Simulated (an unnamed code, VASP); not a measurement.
**Al3GaAs4 in two plane-wave programs**

One calculation is typed for both programs; each brings its own data sets. How far apart do they land? The cell is generated by rule, not measured, and may not be a known phase. The cell is taken from a series of runs on this material, whose earlier steps may have relaxed, scaled, displaced or heated it; both programs get it as it stands.

Calculated with the unnamed code; plane waves, with VASP 6.6.1 beside it; LDA.

## 1. The structure

Symmetry: P-43m, No. 215, cubic system. Conventional cell: a = 5.623 Å, b = 5.623 Å, c = 5.623 Å, α = 90.00°, β = 90.00°, γ = 90.00°. Nearest to Al lie 4 As at 2.44 Å. Nearest to Ga lie 4 As at 2.43 Å. As has 1 Ga at 2.43 Å and 3 Al at 2.44 Å nearest. Farther neighbours are not listed.

## 2. The unnamed code: relaxation of cell and atoms, LDA, pair 1

The unnamed code runs on its PAW soft_1 files.

The relaxed volume is the usual yardstick between codes: in a stiff, nearly cubic crystal its relative difference is about their pressure difference at one cell divided by the bulk modulus.

input.yaml reads:

```yaml
crystal:
  lattice:
    - [5.6233467521, 0.0, 0.0]
    - [0.0, 5.6233467521, 0.0]
    - [0.0, 0.0, 5.6233467521]
  atoms:
    - { symbol: Al, position: [0.0, 0.0, 0.0] }
    - { symbol: Al, position: [0.5, 0.5, 0.0] }
    - { symbol: Al, position: [0.5, 0.0, 0.5] }
    - { symbol: Ga, position: [0.0, 0.5, 0.5] }
    - { symbol: As, position: [0.2499705644, 0.2500294356, 0.2500294356] }
    - { symbol: As, position: [0.7500294356, 0.7499705644, 0.2500294356] }
    - { symbol: As, position: [0.7500294356, 0.2500294356, 0.7499705644] }
    - { symbol: As, position: [0.2499705644, 0.7499705644, 0.7499705644] }
kpoints:
  mp_grid: { grid: [6, 6, 6] }
hamiltonian:
  xc: lda
  pseudopotentials: { kind: paw, paw: { folder: soft_1 }, xc_functional: pbe }
scf:
  occupations: { method: fixed }
output:
  forces: true
  stress: true
  eigenvalues: true
relax:
  adjacent_minimum: "off"
  f_tol: 0.001
  max_steps: 60
  cell: { stress_tol: 0.01 }
```

Launch:

```sh
dft run input.yaml --threads 4 --pin off --max-ram 16384MiB --backend cpu --events-out ev --progress --plain --runs-dir out
```

Numbers of over 12 decimals in the logs are rounded to 6 here.

Log:

```text
Engine: dft, aarch64-unknown-linux-gnu
Pseudopotentials: kind: paw
Pseudopotential: Al, paw, valence charge 3, recommended cutoff 420 eV (normal), soft_1/Al.paw
Pseudopotential: Ga, paw, valence charge 13, recommended cutoff 420 eV (normal), soft_1/Ga.paw
Pseudopotential: As, paw, valence charge 15, recommended cutoff 420 eV (normal), soft_1/As.paw
Functional definition: SPW92
  exchange = slater_x
  correlation = pw_c
Crystal: 8 atoms, lattice volume = 177.822 Å³
Basis set: ecut = 420 eV, 3431 PW (Γ)
Bands: 50, of which v1, the nominal top of the filled ones, is band 41 counted from 1 (40 counted from 0)
Symmetry: 24 space group operations
Space group: P-43m (ITA 215), of the structure as read, at distance tolerance 5.6e-5 Å
k-points: 20 of 216 (time reversal used)
Non-local potential: Al, projectors of the file, l = 0: 2, l = 1: 2, l = 2: 1
Non-local potential: Ga, projectors of the file, l = 0: 2, l = 1: 2, l = 2: 3, l = 3: 1
Non-local potential: As, projectors of the file, l = 0: 2, l = 1: 2, l = 2: 3, l = 3: 1
PAW form: soft (Blöchl's): semilocal exchange-correlation on the pseudo side does not see the compensation charge
PAW frozen core: Al, regenerated for the run's functional, and the local potential with it (the file was generated under x = pbe(κ = 0.804, μ = 0.219515), c = pbe(β = 0.066725))
PAW frozen core: Ga, regenerated for the run's functional, and the local potential with it (the file was generated under x = pbe(κ = 0.804, μ = 0.219515), c = pbe(β = 0.066725))
PAW frozen core: As, regenerated for the run's functional, and the local potential with it (the file was generated under x = pbe(κ = 0.804, μ = 0.219515), c = pbe(β = 0.066725))
PAW one-centre angular grid: Al, 110 points (default); XC on 64 Gauss nodes
PAW one-centre angular grid: Ga, 590 points (default); XC on 64 Gauss nodes
PAW one-centre angular grid: As, 590 points (default); XC on 64 Gauss nodes
Initial density: superposition of atomic densities (chi_scale 0.1, normalization cell, long waves kept (reshape's long-wave potential 0.01 eV rms))
Initial wavefunctions: pseudopotential atomic-orbital guess
Functional: x = slater, c = lda
SCF iter   1: F=—  HF=-24344.705734 eV  |F-HF|=—  |Δ(HF+E_count)|=         —  Δρ=4.07e-2  dr2=2.76e0  ethr=3.10e-3  ⟨swp⟩=4.5  Hψ=3272  notcnv=0  defer=102
preconditioner: auto → Resta (q_TF=auto, 2.398 Å⁻¹)  ε∞=3.5  [insulator: Δε(μ)=1.346 eV  Ē_g=11.384 eV  n_scr=32 (ndim 8)  ℏωp=18.0 eV  f_vac=0.000  ε∞_Penn≈3.5]
SCF iter   2: F=—  HF=-24344.043505 eV  |F-HF|=—  |Δ(HF+E_count)|=   6.62e-1  Δρ=2.19e-2  dr2=8.27e-1  ethr=3.10e-3  ⟨swp⟩=2.0  Hψ=1215  notcnv=0  defer=124
SCF iter   3: F=—  HF=-24343.790876 eV  |F-HF|=—  |Δ(HF+E_count)|=   2.53e-1  Δρ=3.76e-3  dr2=2.51e-2  ethr=1.01e-3  ⟨swp⟩=2.0  Hψ=1408  notcnv=0  defer=123
SCF iter   4: F=—  HF=-24343.765252 eV  |F-HF|=—  |Δ(HF+E_count)|=   2.56e-2  Δρ=1.85e-3  dr2=4.84e-3  ethr=3.06e-5  ⟨swp⟩=3.0  Hψ=1846  notcnv=0  defer=131
SCF iter   5: F=—  HF=-24343.766321 eV  |F-HF|=—  |Δ(HF+E_count)|=   1.07e-3  Δρ=4.36e-4  dr2=4.61e-4  ethr=5.90e-6  ⟨swp⟩=2.0  Hψ=1400  notcnv=0  defer=131
SCF iter   6: F=—  HF=-24343.766105 eV  |F-HF|=—  |Δ(HF+E_count)|=   2.16e-4  Δρ=2.19e-4  dr2=7.74e-5  ethr=5.62e-7  ⟨swp⟩=2.0  Hψ=1792  notcnv=0  defer=129
SCF iter   7: F=—  HF=-24343.766117 eV  |F-HF|=—  |Δ(HF+E_count)|=   1.16e-5  Δρ=5.38e-5  dr2=4.22e-6  ethr=9.44e-8  ⟨swp⟩=2.0  Hψ=1378  notcnv=0  defer=87
SCF iter   8: F=—  HF=-24343.766120 eV  |F-HF|=—  |Δ(HF+E_count)|=   2.68e-6  Δρ=8.99e-6  dr2=1.84e-7  ethr=5.14e-9  ⟨swp⟩=2.0  Hψ=1348  notcnv=0  defer=88
SCF iter   9: F=-24343.766120 eV  HF=-24343.766120 eV  |F-HF|=7.53e-10  |Δ(HF+E_count)|=   6.17e-8  Δρ=1.55e-6  dr2=7.55e-9  ethr=1.22e-10  ⟨swp⟩=11.9  Hψ=4892  notcnv=0
SCF 1 converged in 9 iterations: F = -24343.766120 eV  dr2 = 7.55e-9
  greatest PAW one-centre occupation: 0.999 electrons in one spin orbital (limit 2), on the As atom at site 4 (counted from 0), in its partial waves of l = 2
relax step   1: F+E_penalty+E_count = -24343.76611956 eV  Δ(F+E_penalty+E_count) = +0.000e0 eV  max|allowed force component| = 1.543e-4 eV/Å  Δτ_max = 0.0000 Å  P = +0.001 GPa  Ω = 177.822 Å³  (9 SCF iters, dr2 threshold 1.00e-7 eV, accepted)
Initial density: handed on by an earlier stage of this run
Initial wavefunctions: pseudopotential atomic-orbital guess (no wavefunctions were taken with the density)
iter 1 solved again at ethr=1.14e-7 eV; its pass at ethr=3.10e-3 eV (dr2=9.38e-5 eV) is discarded
SCF iter   1: F=—  HF=-24343.766120 eV  |F-HF|=—  |Δ(HF+E_count)|=         —  Δρ=1.75e-6  dr2=7.21e-9  ethr=1.14e-7  ⟨swp⟩=3.0  Hψ=5480  notcnv=0  defer=133
eigensolver tolerance schedule: the retry pair's looser diagonalisation over-reported the residual by 13012.47 of it (diagonalisation noise at 0.92 of the residual, at the tolerance the schedule requests for it); recorded, not acted on — ethr = c·dr2/N_el stays at c = 1.0e-1
preconditioner: auto → Resta (q_TF=auto, 2.398 Å⁻¹)  ε∞=3.7  [insulator: Δε(μ)=1.074 eV  Ē_g=10.988 eV  n_scr=32 (ndim 8)  ℏωp=18.0 eV  f_vac=0.010  ε∞_Penn≈3.7]
SCF iter   2: F=—  HF=-24343.766120 eV  |F-HF|=—  |Δ(HF+E_count)|=   8.58e-7  Δρ=1.14e-6  dr2=3.06e-9  ethr=8.79e-12  ⟨swp⟩=3.0  Hψ=2204  notcnv=0  defer=106
SCF iter   3: F=—  HF=-24343.766120 eV  |F-HF|=—  |Δ(HF+E_count)|=   1.07e-9  Δρ=5.15e-7  dr2=5.96e-10  ethr=3.73e-12  ⟨swp⟩=2.0  Hψ=1753  notcnv=0  defer=106
SCF iter   4: F=—  HF=-24343.766120 eV  |F-HF|=—  |Δ(HF+E_count)|=  8.73e-11  Δρ=2.16e-7  dr2=1.30e-10  ethr=1.00e-12  ⟨swp⟩=2.0  Hψ=1333  notcnv=0  defer=106
SCF iter   5: F=—  HF=-24343.766120 eV  |F-HF|=—  |Δ(HF+E_count)|=  7.28e-12  Δρ=5.27e-8  dr2=6.85e-12  ethr=1.00e-12  ⟨swp⟩=1.0  Hψ=933  notcnv=0  defer=106
SCF iter   6: F=-24343.766120 eV  HF=-24343.766120 eV  |F-HF|=1.46e-11  |Δ(HF+E_count)|=    0.00e0  Δρ=4.74e-8  dr2=2.31e-12  ethr=1.00e-12  ⟨swp⟩=12.8  Hψ=5898  notcnv=0
SCF 2 converged in 6 iterations: F = -24343.766120 eV  dr2 = 2.31e-12
  greatest PAW one-centre occupation: 0.999 electrons in one spin orbital (limit 2), on the As atom at site 7 (counted from 0), in its partial waves of l = 2
relax step   2: F+E_penalty+E_count = -24343.76611957 eV  Δ(F+E_penalty+E_count) = -2.983e-9 eV  max|allowed force component| = 1.514e-4 eV/Å  Δτ_max = 0.0000 Å  P = +0.001 GPa  Ω = 177.822 Å³  stress off target by 1.18e-3 GPa  SCF on the basis re-selected at this cell (its energy is not comparable with the rows above)  (6 SCF iters)
basis re-selected at this cell: Δ(F+E_penalty+E_count) = -2.983e-9 eV, ΔP = +0.000 GPa vs the last step (what re-selecting the basis moved, of the pressure what is left beyond the Pulay correction that the steps carried, after the strain that the cell walked since its last selection, with what the two solves' SCF thresholds leave and, on support functions, any second-order correction that the steps lacked; it is no m [...]
SCF converged after 6 iterations
Free energy (F): -24343.766120 eV
Harris-Foulkes:  -24343.766120 eV  (|F-HF|=1.46e-11)
Internal energy: -24343.766120 eV  (E = F + TS)
E sigma→0 (E₀):  -24343.766120 eV
Fermi energy:    6.499409 eV
--- Per-component energies (eV) ---
  E_band       = -1157.546224
  E_kinetic    = 576.660365
  E_local      = -11195.992217  (includes V_loc(G=0)·N_el)
  E_nonlocal   = -1617.493027
  E_hartree    = 6208.598303
  E_xc         = -457.745299
  E_vxc        = -442.981384  (∫ρ·V_xc dr)
  E_paw        = -10980.657379  (= ΣΔE_a)
  E_vpaw       = -894.936333  (= ΣTr[D̂ρ^β])
  E_aug_tail   = -0.000210  (compensation charges beyond the density's cutoff)
  E_ewald      = -6887.333202
  E_core_change = 10.196547  (= ΣΔE_core)
  E_smearing   = -0.000000  (= −TS)
  E_closure    = 0.000000  (closes the sum)
  Σ components = -24343.766120   (vs F -24343.766120, Δ=0.00e0)
--- Forces (eV/Å), atoms counted from 1 ---
  atom   1  Al    -0.00000000     0.00000000     0.00000000
  atom   2  Al    -0.00000000     0.00000000     0.00000000
  atom   3  Al    -0.00000000     0.00000000    -0.00000000
  atom   4  Ga    -0.00000000    -0.00000000    -0.00000000
  atom   5  As     0.00015136    -0.00015136    -0.00015136
  atom   6  As    -0.00015136     0.00015136    -0.00015136
  atom   7  As    -0.00015136    -0.00015136     0.00015136
  atom   8  As     0.00015136     0.00015136     0.00015136
  max |Σ_I F_I| component: 1.82e-16 eV/Å
--- Stress (GPa, compression-positive) ---
        0.001176       0.000000       0.000000
       -0.000000       0.001176      -0.000000
        0.000000      -0.000000       0.001176
  P = ⅓ Tr σ = 0.0012 GPa (0.012 kbar)
--- Band table (eV; the first three rows and the last of 20) ---
  k-point 0: bands = [... 37 lower, 4.1885, 6.4994, 6.4994, 6.4994, 7.7495, 7.8473, 7.8473, 7.8473, ... 5 higher]
  k-point 1: bands = [... 37 lower, 4.2752, 5.6234, 6.2334, 6.2334, 7.9108, 8.3675, 8.3675, 8.4359, ... 5 higher]
  k-point 2: bands = [... 37 lower, 4.5752, 4.5752, 5.6563, 5.6563, 8.2771, 9.2304, 9.5882, 9.6320, ... 5 higher]
  k-point 19: bands = [... 37 lower, 5.6095, 5.6274, 5.6274, 5.6274, 7.5738, 8.5625, 8.5625, 8.5625, ... 5 higher]
--- Relaxed structure (1 steps of the walk, 1 accepted, 1 SCFs on fresh bases) ---
  F+E_penalty+E_count = -24343.76611957 eV   max|allowed force component| = 1.514e-4 eV/Å   (the final SCF, on the basis selected at the relaxed cell)
  cell:  # Å, volume = 177.8216 Å³
    - [5.6233467521, 0.0, 0.0]
    - [0.0, 5.6233467521, 0.0]
    - [0.0, 0.0, 5.6233467521]
  atoms:
    - { symbol: Al, position: [0.0, 0.0, 0.0] }
    - { symbol: Al, position: [0.500000, 0.500000, 0.0] }
    - { symbol: Al, position: [0.500000, 0.0, 0.500000] }
    - { symbol: Ga, position: [0.0, 0.500000, 0.500000] }
    - { symbol: As, position: [0.2499705644, 0.250029, 0.250029] }
    - { symbol: As, position: [0.7500294356, 0.749971, 0.250029] }
    - { symbol: As, position: [0.7500294356, 0.250029, 0.749971] }
    - { symbol: As, position: [0.2499705644, 0.749971, 0.749971] }
```

Elapsed: 12 s, on 4 threads of Arm Neoverse V1, shared host; peak memory 0.54 GiB.

Reading the cycles: dr2 is the Hartree energy of the density residual (eV), the measure of convergence; HF is the Harris–Foulkes estimate of the energy, which meets the free energy F at convergence.

[end of part 1 of 3]

[Lines on the potential files, build, host, timing and source positions are cut from VASP's logs without a mark.]

[Logs are printed without paths, hosts, clocks, repeated set-up lines and the standing remarks that a program may print on its own settings, such as how far it seeks lower states.]

[Hosts, paths, dates, database ids (printed as entryN), source tags and the programs' standing remarks are cut or masked in the printed files.]

[VASP runs that did not converge can be left out without a line of their own.]
